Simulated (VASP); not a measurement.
Relaxed, unreconstructed slabs of KI (rock salt). These are PBE GGA, VASP's PBE PAW potentials (set 64) (plane waves; VASP) values and carry that method's errors.

Slab and bulk use different k-meshes, so the surface energy is good to a few per cent at best.

### Question
Order the faces (100) [8 atoms], (110) [12 atoms] by surface energy, lowest first.

### Answer
(100) [8 atoms] (0.08 J/m²), (110) [12 atoms] (0.17 J/m²)

Runs of the series that failed, ran out of time, didn't relax or are held back are left out, and each face is given by its thickest slab.

The cell is a thin slab with vacuum, built from KI (rock salt).
